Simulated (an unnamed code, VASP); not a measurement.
## SiSe2 in two plane-wave programs

Aim: how closely do two programs agree when they are given the same cell, functional and k mesh? The cell is taken from a series of runs on this material, whose earlier steps may have relaxed, scaled, displaced or heated it; both programs get it as it stands.

Calculated with the unnamed code; plane waves, with VASP 6.6.1 beside it; PBE.

### 1. Set-up

The cell holds 3 atoms: 1 Si and 2 Se. Its edges and angles: a = 3.470 Å, b = 3.445 Å, c = 30.460 Å, α = 90.0°, β = 90.0°, γ = 120.2°. Vacuum lies along c.

### 2. The unnamed code: zone-centre phonons, PBE

The unnamed code runs on its PAW soft_1 files.

Second derivatives magnify differences that forces hide, and they need a tight electronic threshold.

The input, input.yaml:

```yaml
crystal:
  lattice:
    - [3.4702728396, 0.0, 0.0]
    - [-1.7351364198, 2.9755885516, 0.0]
    - [0.0, 0.0, 30.46]
  atoms:
    - { symbol: Si, position: [0.3332369824, 0.6664739647, 0.3282994091] }
    - { symbol: Se, position: [0.6667148421, 0.3334296843, 0.3805411795] }
    - { symbol: Se, position: [0.6667148421, 0.3334296843, 0.2760576387] }
  periodic: [true, true, false]
kpoints:
  mp_grid: { grid: [15, 15, 1] }
hamiltonian:
  xc: pbe
  pseudopotentials: { kind: paw, paw: { folder: soft_1 } }
scf:
  occupations: { method: methfessel_paxton, width: 0.2 }
output:
  eigenvalues: true
phonons:
  method: dfpt
```

The run is started by

```bash
$ dft run input.yaml --threads 4 --pin off --max-ram 16384MiB --backend cpu --events-out ev --progress --plain --runs-dir out
```

Numbers of over 12 decimals in the logs are rounded to 6 here.

The log of the run:

```text
Warning: crystal.symmetry: narrowed to the stabiliser of the run's FFT grids — unitary ops 4 → 2. A phonons.method: dfpt run fills in the rows of the dynamical matrix that it does not solve by its symmetry operations, which is exact only for operations that map its FFT grids onto themselves: filled in by any other, the frequencies could depend on the order in which like atoms are typed, or, by more than the grids' own error, on where the crystal sits among the grids' points. Excluded: 2 operations. The run can therefore solve more perturbations, solve them on more k-points, or both, and cost more. [rest of the remark cut]
Engine: dft, aarch64-unknown-linux-gnu
Pseudopotentials: kind: paw
Pseudopotential: Si, paw, valence charge 4, recommended cutoff 420 eV (normal), soft_1/Si.paw
Pseudopotential: Se, paw, valence charge 16, recommended cutoff 420 eV (normal), soft_1/Se.paw
Functional definition: PBE
  parameter kappa = 0.804
  parameter beta = 0.066725
  exchange = pbe_x(kappa = kappa, mu = beta*pi^2/3)
  correlation = pbe_c(beta = beta)
Crystal: 3 atoms, lattice volume = 314.533 Å³
Basis set: ecut = 420 eV, 6117 PW (Γ), exchange–correlation on 48×48×432 points (8 copies of the dense FFT grid, shifted against one another)
Bands: 22, of which v1, the nominal top of the filled ones, is band 18 counted from 1 (17 counted from 0)
Symmetry: 4 space group operations
k-points: 64 of 225 (irreducible under 2 space group operations, time reversal used)
Non-local potential: Si, projectors of the file, l = 0: 2, l = 1: 2, l = 2: 1
Non-local potential: Se, projectors of the file, l = 0: 2, l = 1: 2, l = 2: 3, l = 3: 1
PAW form: soft (Blöchl's): semilocal exchange-correlation on the pseudo side does not see the compensation charge
PAW one-centre angular grid: Si, 110 points (default); XC on 64 Gauss nodes
PAW one-centre angular grid: Se, 590 points (default); XC on 64 Gauss nodes
Initial density: superposition of atomic densities (neutral atoms: chi_scale 0, normalization atom)
Initial wavefunctions: pseudopotential atomic-orbital guess
Functional: x = pbe(κ = 0.804, μ = 0.219515), c = pbe(β = 0.066725)
iter 1 solved again at ethr=1.85e-3 eV; its pass at ethr=3.10e-3 eV (dr2=6.66e-1 eV) is discarded
SCF iter   1: F=—  HF=-11573.929099 eV  |F-HF|=—  |Δ(HF+E_count)|=         —  Δρ=1.41e-2  dr2=6.72e-1  ethr=1.85e-3  ⟨swp⟩=1.2  Hψ=11823  notcnv=0
preconditioner: auto → LDOS  [metal: Δε(μ)=0.045 eV  Ē_g=9.399 eV  σ=0.200 eV  W_gap=0.19  n_scr=18 (ndim 8)  ℏωp=8.4 eV  f_vac=0.763  D(μ)=1.20/eV (n_scr^D=8)  β→1.0]
SCF iter   2: F=—  HF=-11573.790733 eV  |F-HF|=—  |Δ(HF+E_count)|=   1.38e-1  S|Δr|=    0.00e0  Δρ=4.19e-3  dr2=9.44e-2  ethr=1.85e-3  ⟨swp⟩=3.2  Hψ=3012  notcnv=0
SCF iter   3: F=—  HF=-11573.771411 eV  |F-HF|=—  |Δ(HF+E_count)|=   1.93e-2  S|Δr|=    0.00e0  Δρ=1.65e-3  dr2=2.19e-2  ethr=2.62e-4  ⟨swp⟩=3.9  Hψ=3781  notcnv=0
SCF iter   4: F=—  HF=-11573.765178 eV  |F-HF|=—  |Δ(HF+E_count)|=   6.23e-3  S|Δr|=    0.00e0  Δρ=3.78e-4  dr2=9.39e-4  ethr=6.07e-5  ⟨swp⟩=3.5  Hψ=2481  notcnv=0
SCF iter   5: F=—  HF=-11573.764923 eV  |F-HF|=—  |Δ(HF+E_count)|=   2.55e-4  S|Δr|=    0.00e0  Δρ=8.30e-5  dr2=4.88e-5  ethr=2.61e-6  ⟨swp⟩=3.7  Hψ=3070  notcnv=0
SCF iter   6: F=—  HF=-11573.764925 eV  |F-HF|=—  |Δ(HF+E_count)|=   1.28e-6  S|Δr|=    0.00e0  Δρ=1.45e-5  dr2=9.17e-7  ethr=1.36e-7  ⟨swp⟩=3.3  Hψ=2596  notcnv=0
SCF iter   7: F=—  HF=-11573.764959 eV  |F-HF|=—  |Δ(HF+E_count)|=   3.39e-5  S|Δr|=    0.00e0  Δρ=3.47e-6  dr2=6.14e-8  ethr=2.55e-9  ⟨swp⟩=3.2  Hψ=3170  notcnv=0
SCF iter   8: F=—  HF=-11573.764959 eV  |F-HF|=—  |Δ(HF+E_count)|=   9.37e-8  S|Δr|=    0.00e0  Δρ=7.27e-7  dr2=1.87e-9  ethr=1.70e-10  ⟨swp⟩=3.1  Hψ=3005  notcnv=0
SCF iter   9: F=—  HF=-11573.764959 eV  |F-HF|=—  |Δ(HF+E_count)|=   1.55e-8  S|Δr|=    0.00e0  Δρ=1.65e-7  dr2=1.19e-10  ethr=5.20e-12  ⟨swp⟩=3.1  Hψ=2461  notcnv=0
SCF iter  10: F=-11573.764959 eV  HF=-11573.764959 eV  |F-HF|=1.11e-10  |Δ(HF+E_count)|=  6.55e-10  S|Δr|=    0.00e0  Δρ=2.60e-8  dr2=2.43e-12  ethr=1.00e-12  ⟨swp⟩=15.1  Hψ=11032  notcnv=0
SCF 1 converged in 10 iterations: F = -11573.764959 eV  dr2 = 2.43e-12
  greatest PAW one-centre occupation: 1.000 electrons in one spin orbital (limit 2), on the Se atom at site 2 (counted from 0), in its partial waves of l = 2
DFPT response loops at Γ: preconditioner auto → none (partly filled bands, converged f_vac=0.765); β = 0.50; Broyden in place of MSR1
SCF converged after 10 iterations
Stability not checked: this state was not tested for a lower state beside it, because cold or Methfessel-Paxton smearing, or corrected tetrahedra, fill the levels in a way that the test cannot read (fill_not_monotonic; see scf.lower_state_search)
Free energy (F): -11573.764959 eV
Harris-Foulkes:  -11573.764959 eV  (|F-HF|=1.11e-10)
Internal energy: -11573.762831 eV  (E = F + TS)
E sigma→0 (E₀):  -11573.764427 eV
Entropy (-TS):   -0.002127 eV (-0.709 meV/atom)
Fermi energy:    -5.247799 eV
Step filling:    the computed levels leave a gap of 0.0196 eV = 0.1 smearing widths at the electron count; against every level under it full and every level over it empty, smearing changes F+E_penalty+E_count by -1.085 meV and its σ→0 estimate by -0.553 meV
--- Per-component energies (eV) ---
  E_band       = -1237.826542
  E_kinetic    = 262.190231
  E_local      = -71354.435429  (includes V_loc(G=0)·N_el)
  E_nonlocal   = -687.567730
  E_hartree    = 35573.995843
  E_xc         = -226.205634
  E_vxc        = -227.978064  (∫ρ·V_xc dr)
  E_paw        = -4771.371592  (= ΣΔE_a)
  E_vpaw       = -378.026405  (= ΣTr[D̂ρ^β])
  E_aug_tail   = -0.000756  (compensation charges beyond the density's cutoff)
  E_ewald      = 29629.632236
  E_smearing   = -0.002127  (= −TS)
  E_closure    = 0.000000  (closes the sum)
  Σ components = -11573.764959   (vs F -11573.764959, Δ=0.00e0)
--- Band table (eV; the first three rows and the last of 64) ---
  k-point 0: bands = [... 14 lower, -6.2899, -6.2201, -4.8944, -4.8334, -4.1694, -1.8619 (-1.8619°), -1.7493, -1.1926]
  k-point 1: bands = [... 14 lower, -6.8351, -6.4215, -5.2522, -4.9736, -3.7720, -1.8943 (-1.8943°), -1.6953, -0.9214]
  k-point 2: bands = [... 14 lower, -7.6166, -6.7468, -6.1349, -5.1839, -3.4919, -2.0253, -1.2994, -0.4839]
  k-point 63: bands = [... 14 lower, -9.8117, -9.5785, -7.4977, -6.1043, -4.3069, -2.3456, -0.5340, -0.0285]
  ° read free of the cell's end (the report's vacuum.weakly_bound_levels)
--- Phonons (Γ-DFPT): 9 representative perturbations + reference, on 64 of 225 k-points (Σ response iterations 35) ---
  ASR residual: 2.909e-5 → 0.000e0 eV/Å²; symmetrization residual: 2.023e-6 eV/Å²
  The last average, over the group as it would stand without the narrowing to the FFT grids, took up to 1.108e-6 eV/Å² of the zone centre's force constants
  ASR residual per site (eV/Å²): 2.91e-5 1.46e-5 1.52e-5
  Γ frequencies (cm⁻¹): -110.66 -108.90 0.00 0.00 0.00 194.83 201.12 218.58 356.30
  non-analytic LO–TO correction: not included (Born effective charges unavailable; polar crystals: no LO–TO splitting at Γ)
```

The job ended after 2.1 min (4 threads of Arm Neoverse V1, shared host; peak memory 1.7 GiB).

(Continued in part 2 of 2.)

[Lines on the potential files, build, host, timing and source positions are cut from VASP's logs without a mark.]

[Logs are printed without paths, hosts, clocks, repeated set-up lines and the standing remarks that a program may print on its own settings, such as how far it seeks lower states.]

[Hosts, paths, dates, database ids (printed as entryN), source tags and the programs' standing remarks are cut or masked in the printed files.]

[VASP runs that did not converge can be left out without a line of their own.]
